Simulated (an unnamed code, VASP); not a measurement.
## Two plane-wave programs on NiTeS

```
Ni S Te
1.0
     3.46872    0.00000    0.00000
    -1.73436    3.00400    0.00000
     0.00000    0.00000   32.00000
Ni S Te
1 1 1
Direct
  0.00000 0.00000 0.50655
  0.33333 0.66667 0.53904
  0.33333 0.66667 0.45441
```

The cell was built by a generator and needn't be a form met in nature.

Alike in both runs: functional PBE; dispersion D3(BJ); k mesh 9 × 9 × 1; occupations gaussian, width 0.1 eV; no spin polarisation.

The unnamed code relaxed the structure, and its values are those at the end. VASP's run is a single point on that final structure, the one shown.

```csv
,VASP,unnamed code
version,VASP 6.6.1,unnamed code
potentials or method,"VASP PAW PBE potentials, release 64 (Ni, S, Te)","scalar-relativistic, plane waves, PAW"
plane-wave cutoff (eV),520,420
valence electrons in the cell,22,40
```

The unnamed code gave:

```
gap on the k mesh at the Fermi level (eV)  : none
rms of the force components (eV/Å)         : 0.000
work function, face that differs most (eV) : 4.97
```

**Question.** What did VASP give for the same quantities?

**Answer.** gap on the k mesh at the Fermi level (eV): none; rms of the force components (eV/Å): 0.015; work function, face that differs most (eV): 4.95.

A gap of «none» marks a metal or a gap that the smearing closes. The functional is the same, so the differences come from potentials, cutoffs and numerics. The two sets of potentials don't hold the same shells in valence.

Caveats: the run has no spin polarisation. The runs have no spin-orbit coupling, so splittings on Te are missing. With open d or f shells a metallic result of PBE can be an artefact of self-interaction; +U or a hybrid may open a gap.

Cost of the runs:

- unnamed code: 156 s of wall time on 1 thread of an Intel Xeon Platinum 8259CL (Skylake/Cascade Lake), started by `dft run input.yaml --threads 1 --pin off --max-ram 3072MiB --backend cpu --events-out ev --progress --plain --runs-dir out`.

Each run was timed once on a host shared with other jobs, which can slow it. The unnamed code's time covers its whole relaxation, of 11 steps. The unnamed code was a development build.
